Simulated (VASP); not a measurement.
OSZICAR of a VASP run on NiO (space group Fm-3m):

OSZICAR:
```
       N       E                     dE             d eps       ncg     rms          rms(c)
DAV:   1     0.891338182209E+02    0.89134E+02   -0.79332E+03  2540   0.156E+03
DAV:   2    -0.389767018394E+01   -0.93031E+02   -0.82845E+02  2639   0.284E+02
DAV:   3    -0.953064615531E+01   -0.56330E+01   -0.55305E+01  2664   0.814E+01
DAV:   4    -0.958468077059E+01   -0.54035E-01   -0.54003E-01  2707   0.795E+00
DAV:   5    -0.958563883003E+01   -0.95806E-03   -0.95804E-03  2659   0.106E+00    0.157E+01
DAV:   6    -0.970311490191E+01   -0.11748E+00   -0.19622E+01  2978   0.967E+01    0.185E+01
DAV:   7    -0.983184999047E+01   -0.12874E+00   -0.15214E+00  2593   0.333E+01    0.918E+00
DAV:   8    -0.100554706550E+02   -0.22362E+00   -0.25161E-01  2939   0.638E+00    0.586E+00
DAV:   9    -0.101586141216E+02   -0.10314E+00   -0.74118E-02  3304   0.976E+00    0.511E-01
DAV:  10    -0.101643805735E+02   -0.57665E-02   -0.30590E-02  3193   0.306E+00    0.488E-01
DAV:  11    -0.101643235861E+02    0.56987E-04   -0.27469E-03  3124   0.126E+00    0.132E-01
DAV:  12    -0.101646979957E+02   -0.37441E-03   -0.30758E-04  2630   0.557E-01    0.425E-02
DAV:  13    -0.101647639944E+02   -0.65999E-04   -0.10727E-04  3213   0.216E-01    0.136E-02
DAV:  14    -0.101647677408E+02   -0.37463E-05   -0.22476E-05  3218   0.773E-02    0.939E-03
DAV:  15    -0.101647679812E+02   -0.24045E-06   -0.16418E-06  1723   0.222E-02
   1 F= -.10164768E+02 E0= -.10164768E+02  d E =-.101648E+02  mag=     2.0000
       N       E                     dE             d eps       ncg     rms          rms(c)
DAV:   1    -0.101824717662E+02   -0.17704E-01   -0.29732E-01  2639   0.111E+01    0.990E-01
DAV:   2    -0.101666183180E+02    0.15853E-01   -0.43235E-02  2834   0.514E+00    0.630E-01
DAV:   3    -0.101655708570E+02    0.10475E-02   -0.23532E-03  2777   0.609E-01    0.407E-01
DAV:   4    -0.101654255217E+02    0.14534E-03   -0.13168E-04  2509   0.177E-01    0.156E-01
DAV:   5    -0.101652903919E+02    0.13513E-03   -0.79739E-05  3122   0.153E-01    0.293E-02
DAV:   6    -0.101652908985E+02   -0.50654E-06   -0.20443E-05  2775   0.668E-02    0.117E-02
DAV:   7    -0.101652922088E+02   -0.13103E-05   -0.15087E-06  1766   0.229E-02    0.659E-03
DAV:   8    -0.101652933489E+02   -0.11401E-05   -0.64064E-07  1232   0.156E-02    0.197E-03
DAV:   9    -0.101652934337E+02   -0.84797E-07   -0.40413E-07  1222   0.924E-03
   2 F= -.10165293E+02 E0= -.10165293E+02  d E =-.525452E-03  mag=     2.0000
       N       E                     dE             d eps       ncg     rms          rms(c)
DAV:   1    -0.101669959150E+02   -0.17026E-02   -0.26917E-02  2649   0.331E+00    0.299E-01
DAV:   2    -0.101655496308E+02    0.14463E-02   -0.39605E-03  2824   0.156E+00    0.187E-01
DAV:   3    -0.101654545715E+02    0.95059E-04   -0.20832E-04  2735   0.179E-01    0.121E-01
DAV:   4    -0.101654411288E+02    0.13443E-04   -0.11543E-05  2528   0.527E-02    0.461E-02
DAV:   5    -0.101654300935E+02    0.11035E-04   -0.75055E-06  3071   0.466E-02    0.817E-03
DAV:   6    -0.101654304652E+02   -0.37172E-06   -0.16766E-06  1697   0.205E-02
   3 F= -.10165430E+02 E0= -.10165430E+02  d E =-.662484E-03  mag=     2.0000
```

Q: Which electronic solver shows in the log?

A: It is blocked Davidson (ALGO = Normal, or the opening steps of other solvers). The INCAR had ALGO = Normal.

Q: How was spin treated?

A: Collinear spin (ISPIN = 2): the summary line carries one mag value, 2.00 μB in the cell.

Q: Can the final energy be trusted as converged?

A: The calculation finished and met its thresholds. It stopped with EDIFF = 1E-6, NELM = 100, NSW = 60 and EDIFFG = -0.01 after 3 ionic steps (PBE GGA + U (Dudarev), plane waves, VASP's PBE PAW potentials (set 64)). The run has a spin-polarised start. The cell holds one Ni atom, so the energy is that of ferromagnetic NiO. The real ground state is antiferromagnetic and needs a larger cell, which was not tried in this run.

The structure comes from a computed database's NiO entry (Fm-3m); how it stands against other phases isn't given here. This run relaxes it. Symmetry was kept, so distortions that lower it aren't found.
